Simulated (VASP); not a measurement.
Output of a VASP run:

**OSZICAR**
```
       N       E                     dE             d eps       ncg     rms          rms(c)
DAV:   1     0.141307952036E+03    0.14131E+03   -0.15524E+04  1392   0.968E+02
DAV:   2    -0.674199617227E+02   -0.20873E+03   -0.19811E+03  1671   0.304E+02
DAV:   3    -0.808801648424E+02   -0.13460E+02   -0.12906E+02  1888   0.627E+01
DAV:   4    -0.811917596753E+02   -0.31159E+00   -0.31032E+00  1808   0.100E+01
DAV:   5    -0.811991177474E+02   -0.73581E-02   -0.73526E-02  1811   0.134E+00    0.645E+01
DAV:   6    -0.780790148873E+02    0.31201E+01   -0.11724E+01  2046   0.174E+01    0.249E+01
DAV:   7    -0.775034775887E+02    0.57554E+00   -0.83022E-01  1611   0.502E+00    0.111E+01
DAV:   8    -0.774355334984E+02    0.67944E-01   -0.18044E-01  1800   0.215E+00    0.757E-01
DAV:   9    -0.774313793778E+02    0.41541E-02   -0.23919E-02  1608   0.814E-01    0.523E-01
DAV:  10    -0.774311241091E+02    0.25527E-03   -0.20573E-03  1716   0.267E-01    0.111E-01
DAV:  11    -0.774311105297E+02    0.13579E-04   -0.91219E-05  1679   0.609E-02    0.325E-02
DAV:  12    -0.774311079399E+02    0.25898E-05   -0.10435E-05  1779   0.184E-02    0.956E-03
DAV:  13    -0.774311079045E+02    0.35398E-07   -0.62116E-07   981   0.573E-03
   1 F= -.77431108E+02 E0= -.77431108E+02  d E =-.479261E-35
```

File OUTCAR:
```
------------------------ aborting loop because EDIFF is reached ----------------------------------------
  FORCE on cell =-STRESS in cart. coord.  units (eV):
  Direction    XX          YY          ZZ          XY          YZ          ZX
  --------------------------------------------------------------------------------------
  Total        7.7788212      7.7788212      7.7788212     -0.0000000     -0.0000000      0.0000000
  in kB      122.3169995    122.3169995    122.3169995     -0.0000000     -0.0000000      0.0000000
  external PRESSURE =     122.3169995 kB  Pullay stress =       0.0000000 kB
  volume of cell :      101.89
      direct lattice vectors                 reciprocal lattice vectors
     4.670670000  0.000000000  0.000000000     0.214102045  0.000000000  0.000000000
     0.000000000  4.670670000  0.000000000     0.000000000  0.214102045  0.000000000
     0.000000000  0.000000000  4.670670000     0.000000000  0.000000000  0.214102045
 POSITION                                       TOTAL-FORCE (eV/Angst)
 -----------------------------------------------------------------------------------
      0.76954      1.56580      3.10487        -0.163209      0.163209     -0.163209
      1.56580      3.10487      0.76954         0.163209     -0.163209     -0.163209
      3.10487      0.76954      1.56580        -0.163209     -0.163209      0.163209
      3.90113      3.90113      3.90113         0.163209      0.163209      0.163209
      4.09697      2.90903      1.76164        -0.322693      0.322693     -0.322693
      2.90903      1.76164      4.09697         0.322693     -0.322693     -0.322693
      1.76164      4.09697      2.90903        -0.322693     -0.322693      0.322693
      0.57370      0.57370      0.57370         0.322693      0.322693      0.322693
 -----------------------------------------------------------------------------------
    total drift:                                0.000000      0.000000     -0.000000
  FREE ENERGIE OF THE ION-ELECTRON SYSTEM (eV)
  ---------------------------------------------------
  free  energy   TOTEN  =       -77.4311079045 eV

  energy  without entropy=      -77.4311079045  energy(sigma->0) =      -77.43110790
```
(Selected blocks of OUTCAR.)

### POSCAR
```
SiOs
1
    4.6706700000     0.0000000000     0.0000000000
    0.0000000000     4.6706700000     0.0000000000
    0.0000000000     0.0000000000     4.6706700000
Si Os
4 4
Direct
  0.1647600000   0.3352400000   0.6647600000
  0.3352400000   0.6647600000   0.1647600000
  0.6647600000   0.1647600000   0.3352400000
  0.8352400000   0.8352400000   0.8352400000
  0.8771700000   0.6228300000   0.3771700000
  0.6228300000   0.3771700000   0.8771700000
  0.3771700000   0.8771700000   0.6228300000
  0.1228300000   0.1228300000   0.1228300000
```

Q: Reconstruct the remaining input files.

A: Several could match; the one computed here: the input of the run itself, LDA (Ceperley-Alder, Perdew-Zunger), plane waves, VASP's LDA PAW potentials (set 64).

File KPOINTS:
```
Automatic mesh
0
Gamma
6 6 6
0 0 0
```

### INCAR
```
EDIFF=1E-6
ALGO=Normal   ! blocked Davidson
LCHARG=.FALSE.
LREAL=.FALSE.
SYSTEM=SiOs
ENCUT=300
ISMEAR=0   ! Gaussian
LWAVE=.FALSE.
PREC=Accurate
LASPH=.TRUE.
SIGMA=0.01   ! width (eV)
ISIF=2
LMAXMIX=6   ! l cut-off of mixed one-centre charges
NELM=100
```

POTCAR, in this order: Si Os (LDA.64 set). Program: vasp_std.

At this cut-off the stress carries a Pulay error, which pulls relaxed volumes low.

The structure comes from a computed database's SiOs entry; how it stands against other phases isn't given here. The cell was not relaxed at this level, and its volume differs by -5.9 % from the start's.
